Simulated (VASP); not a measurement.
OSZICAR of a VASP run on Pb$_{31}$Te$_{31}$:

OSZICAR:
```
...
RMM:   2    -0.223499400481E+03   -0.89534E-02   -0.10023E-01   752   0.518E-01    0.181E-01
RMM:   3    -0.223501496770E+03   -0.20963E-02   -0.20386E-02   848   0.214E-01    0.192E-01
RMM:   4    -0.223501653143E+03   -0.15637E-03   -0.25755E-03   836   0.858E-02    0.134E-01
RMM:   5    -0.223501589028E+03    0.64115E-04   -0.51526E-04   776   0.420E-02    0.712E-02
RMM:   6    -0.223501589920E+03   -0.89193E-06   -0.22783E-04   757   0.273E-02    0.242E-02
RMM:   7    -0.223501595727E+03   -0.58068E-05   -0.57865E-05   604   0.129E-02
 109 F= -.22350160E+03 E0= -.22350036E+03  d E =-.733148E-02  mag=     3.0000
       N       E                     dE             d eps       ncg     rms          rms(c)
DAV:   1    -0.223496170035E+03    0.54199E-02   -0.12336E+00   768   0.178E+00    0.597E-01
RMM:   2    -0.223502506804E+03   -0.63368E-02   -0.71117E-02   752   0.436E-01    0.154E-01
RMM:   3    -0.223504000685E+03   -0.14939E-02   -0.14483E-02   848   0.180E-01    0.161E-01
RMM:   4    -0.223504113123E+03   -0.11244E-03   -0.18288E-03   836   0.723E-02    0.112E-01
RMM:   5    -0.223504070314E+03    0.42809E-04   -0.36338E-04   774   0.354E-02    0.595E-02
RMM:   6    -0.223504072272E+03   -0.19580E-05   -0.16165E-04   756   0.231E-02    0.204E-02
RMM:   7    -0.223504075965E+03   -0.36932E-05   -0.37711E-05   521   0.109E-02
 110 F= -.22350408E+03 E0= -.22350295E+03  d E =-.981172E-02  mag=     3.0000
       N       E                     dE             d eps       ncg     rms          rms(c)
DAV:   1    -0.223499267274E+03    0.48050E-02   -0.19983E+00   768   0.227E+00    0.675E-01
RMM:   2    -0.223509091375E+03   -0.98241E-02   -0.11044E-01   752   0.549E-01    0.189E-01
RMM:   3    -0.223511459708E+03   -0.23683E-02   -0.22662E-02   852   0.226E-01    0.218E-01
RMM:   4    -0.223511637870E+03   -0.17816E-03   -0.27316E-03   835   0.897E-02    0.152E-01
RMM:   5    -0.223511576552E+03    0.61319E-04   -0.57001E-04   777   0.441E-02    0.843E-02
RMM:   6    -0.223511581491E+03   -0.49394E-05   -0.25550E-04   756   0.289E-02    0.287E-02
RMM:   7    -0.223511589614E+03   -0.81227E-05   -0.65864E-05   643   0.137E-02
 111 F= -.22351159E+03 E0= -.22351049E+03  d E =-.751365E-02  mag=     3.0000
       N       E                     dE             d eps       ncg     rms          rms(c)
DAV:   1    -0.223502371930E+03    0.92096E-02   -0.19191E+00   752   0.222E+00    0.665E-01
RMM:   2    -0.223511848967E+03   -0.94770E-02   -0.10650E-01   752   0.538E-01    0.186E-01
RMM:   3    -0.223514132934E+03   -0.22840E-02   -0.21835E-02   852   0.222E-01    0.214E-01
RMM:   4    -0.223514306790E+03   -0.17386E-03   -0.26561E-03   836   0.880E-02    0.150E-01
RMM:   5    -0.223514245698E+03    0.61092E-04   -0.52659E-04   776   0.428E-02    0.825E-02
RMM:   6    -0.223514252007E+03   -0.63087E-05   -0.25572E-04   756   0.288E-02    0.279E-02
RMM:   7    -0.223514259309E+03   -0.73017E-05   -0.63908E-05   637   0.136E-02
 112 F= -.22351426E+03 E0= -.22351319E+03  d E =-.101833E-01  mag=     3.0000
       N       E                     dE             d eps       ncg     rms          rms(c)
DAV:   1    -0.223507426250E+03    0.68258E-02   -0.25306E+00   760   0.255E+00    0.786E-01
RMM:   2    -0.223519936856E+03   -0.12511E-01   -0.14100E-01   752   0.619E-01    0.212E-01
RMM:   3    -0.223522908432E+03   -0.29716E-02   -0.28573E-02   850   0.255E-01    0.245E-01
RMM:   4    -0.223523133484E+03   -0.22505E-03   -0.34961E-03   832   0.102E-01    0.171E-01
RMM:   5    -0.223523047851E+03    0.85633E-04   -0.73206E-04   774   0.500E-02    0.928E-02
RMM:   6    -0.223523052414E+03   -0.45635E-05   -0.31752E-04   756   0.320E-02    0.325E-02
RMM:   7    -0.223523063151E+03   -0.10736E-04   -0.87528E-05   708   0.154E-02    0.281E-02
RMM:   8    -0.223523059417E+03    0.37335E-05   -0.28138E-05   497   0.804E-03
 113 F= -.22352306E+03 E0= -.22352207E+03  d E =-.880011E-02  mag=     3.0000
       N       E                     dE             d eps       ncg     rms          rms(c)
DAV:   1    -0.223517650428E+03    0.54127E-02   -0.14209E+00   768   0.191E+00    0.586E-01
RMM:   2    -0.223524693367E+03   -0.70429E-02   -0.79051E-02   752   0.463E-01    0.158E-01
RMM:   3    -0.223526352818E+03   -0.16595E-02   -0.15987E-02   851   0.191E-01    0.184E-01
RMM:   4    -0.223526476427E+03   -0.12361E-03   -0.19453E-03   830   0.759E-02    0.129E-01
RMM:   5    -0.223526426111E+03    0.50317E-04   -0.41191E-04   774   0.375E-02    0.695E-02
RMM:   6    -0.223526428446E+03   -0.23351E-05   -0.17962E-04   755   0.240E-02    0.242E-02
RMM:   7    -0.223526434022E+03   -0.55764E-05   -0.44685E-05   549   0.115E-02
 114 F= -.22352643E+03 E0= -.22352550E+03  d E =-.121747E-01  mag=     3.0000
       N       E                     dE             d eps       ncg     rms          rms(c)
DAV:   1    -0.223486559662E+03    0.39869E-01   -0.56837E+00   752   0.382E+00    0.118E+00
RMM:   2    -0.223514685236E+03   -0.28126E-01   -0.31735E-01   752   0.927E-01    0.318E-01
RMM:   3    -0.223521345618E+03   -0.66604E-02   -0.64038E-02   851   0.383E-01    0.365E-01
RMM:   4    -0.223521842250E+03   -0.49663E-03   -0.77908E-03   829   0.152E-01    0.256E-01
RMM:   5    -0.223521652701E+03    0.18955E-03   -0.16290E-03   773   0.748E-02    0.137E-01
RMM:   6    -0.223521665589E+03   -0.12887E-04   -0.70822E-04   759   0.477E-02    0.479E-02
RMM:   7    -0.223521689509E+03   -0.23920E-04   -0.20117E-04   875   0.228E-02    0.414E-02
RMM:   8    -0.223521681043E+03    0.84652E-05   -0.60127E-05   647   0.113E-02
 115 F= -.22352168E+03 E0= -.22352085E+03  d E =-.742173E-02  mag=     3.0000
       N       E                     dE             d eps       ncg     rms          rms(c)
DAV:   1    -0.223505442437E+03    0.16247E-01   -0.34725E+00   752   0.298E+00    0.915E-01
RMM:   2    -0.223522411736E+03   -0.16969E-01   -0.19247E-01   752   0.723E-01    0.253E-01
RMM:   3    -0.223526429078E+03   -0.40173E-02   -0.38699E-02   851   0.298E-01    0.285E-01
RMM:   4    -0.223526730264E+03   -0.30119E-03   -0.47200E-03   827   0.118E-01    0.197E-01
RMM:   5    -0.223526613704E+03    0.11656E-03   -0.94448E-04   771   0.578E-02    0.101E-01
RMM:   6    -0.223526623703E+03   -0.99995E-05   -0.41335E-04   757   0.368E-02    0.362E-02
RMM:   7    -0.223526636036E+03   -0.12332E-04   -0.11774E-04   777   0.177E-02    0.308E-02
RMM:   8    -0.223526631860E+03    0.41761E-05   -0.34309E-05   536   0.875E-03
 116 F= -.22352663E+03 E0= -.22352572E+03  d E =-.123726E-01  mag=     3.0000
       N       E                     dE             d eps       ncg     rms          rms(c)
DAV:   1    -0.223520393762E+03    0.62423E-02   -0.20116E+00   752   0.227E+00    0.655E-01
RMM:   2    -0.223530111184E+03   -0.97174E-02   -0.10941E-01   752   0.547E-01    0.186E-01
RMM:   3    -0.223532466389E+03   -0.23552E-02   -0.22456E-02   855   0.226E-01    0.218E-01
RMM:   4    -0.223532633088E+03   -0.16670E-03   -0.26167E-03   817   0.889E-02    0.151E-01
RMM:   5    -0.223532568185E+03    0.64903E-04   -0.58056E-04   781   0.444E-02    0.834E-02
RMM:   6    -0.223532568311E+03   -0.12602E-06   -0.23916E-04   756   0.280E-02    0.292E-02
RMM:   7    -0.223532577062E+03   -0.87504E-05   -0.66101E-05   637   0.137E-02
 117 F= -.22353258E+03 E0= -.22353176E+03  d E =-.594520E-02  mag=     3.0000
       N       E                     dE             d eps       ncg     rms          rms(c)
DAV:   1    -0.223515532727E+03    0.17036E-01   -0.31471E+00   752   0.284E+00    0.825E-01
RMM:   2    -0.223530927995E+03   -0.15395E-01   -0.17261E-01   752   0.687E-01    0.231E-01
RMM:   3    -0.223534659807E+03   -0.37318E-02   -0.35569E-02   855   0.283E-01    0.274E-01
RMM:   4    -0.223534928029E+03   -0.26822E-03   -0.41789E-03   824   0.112E-01    0.193E-01
RMM:   5    -0.223534823726E+03    0.10430E-03   -0.91024E-04   781   0.554E-02    0.109E-01
RMM:   6    -0.223534822004E+03    0.17219E-05   -0.40096E-04   757   0.359E-02    0.370E-02
RMM:   7    -0.223534837230E+03   -0.15226E-04   -0.11263E-04   782   0.175E-02    0.327E-02
RMM:   8    -0.223534831986E+03    0.52443E-05   -0.34635E-05   533   0.909E-03
 118 F= -.22353483E+03 E0= -.22353410E+03  d E =-.820013E-02  mag=     3.0000
       N       E                     dE             d eps       ncg     rms          rms(c)
DAV:   1    -0.223531334119E+03    0.35031E-02   -0.18403E+00   768   0.218E+00    0.702E-01
RMM:   2    -0.223540704714E+03   -0.93706E-02   -0.10497E-01   752   0.533E-01    0.188E-01
RMM:   3    -0.223542943617E+03   -0.22389E-02   -0.21605E-02   851   0.219E-01    0.205E-01
RMM:   4    -0.223543101089E+03   -0.15747E-03   -0.25688E-03   830   0.871E-02    0.140E-01
RMM:   5    -0.223543042723E+03    0.58366E-04   -0.56661E-04   773   0.437E-02    0.710E-02
RMM:   6    -0.223543049904E+03   -0.71805E-05   -0.22355E-04   763   0.272E-02    0.261E-02
RMM:   7    -0.223543056222E+03   -0.63185E-05   -0.58323E-05   601   0.128E-02
 119 F= -.22354306E+03 E0= -.22354237E+03  d E =-.822424E-02  mag=     3.0000
       N       E                     dE             d eps       ncg     rms          rms(c)
DAV:   1    -0.223539124004E+03    0.39259E-02   -0.10645E+00   752   0.166E+00    0.536E-01
RMM:   2    -0.223544560245E+03   -0.54362E-02   -0.60991E-02   752   0.406E-01    0.144E-01
RMM:   3    -0.223545867040E+03   -0.13068E-02   -0.12584E-02   851   0.167E-01    0.156E-01
RMM:   4    -0.223545959927E+03   -0.92886E-04   -0.14954E-03   830   0.665E-02    0.106E-01
RMM:   5    -0.223545928395E+03    0.31532E-04   -0.33201E-04   776   0.334E-02    0.541E-02
RMM:   6    -0.223545933379E+03   -0.49839E-05   -0.12901E-04   762   0.207E-02    0.200E-02
RMM:   7    -0.223545936551E+03   -0.31725E-05   -0.28167E-05   487   0.971E-03
 120 F= -.22354594E+03 E0= -.22354526E+03  d E =-.111046E-01  mag=     3.0000
```

### Question
Which electronic solver shows in the log?

### Answer
Each ionic step shown opens with blocked Davidson (DAV) and goes on with RMM-DIIS (RMM), the pattern of ALGO = Fast. The INCAR had ALGO = Fast.

### Question
How was spin treated?

### Answer
Collinear spin (ISPIN = 2): the summary line carries one mag value, 3.00 μB in the cell.

### Question
Can the final energy be trusted as converged?

### Answer
Convergence was not reached. It stopped with EDIFF = 1E-5, NELM = 100, NSW = 120 and EDIFFG = -0.03 after 120 ionic steps (PBE GGA, plane waves, VASP's PBE PAW potentials (set 64)). The run did not end as a converged relaxation. The cell is charged, with a uniform compensating background. The supercell is sampled at Γ alone, which is coarse: total energies, pressure and levels can be off, energies of defects by several tenths of an eV.

The cell is a supercell with a defect, built from PbTe (rock salt): vac_Te-vac_Pb, charge +1. The total moment is imposed (NUPDOWN), so this need not be the lowest spin state.
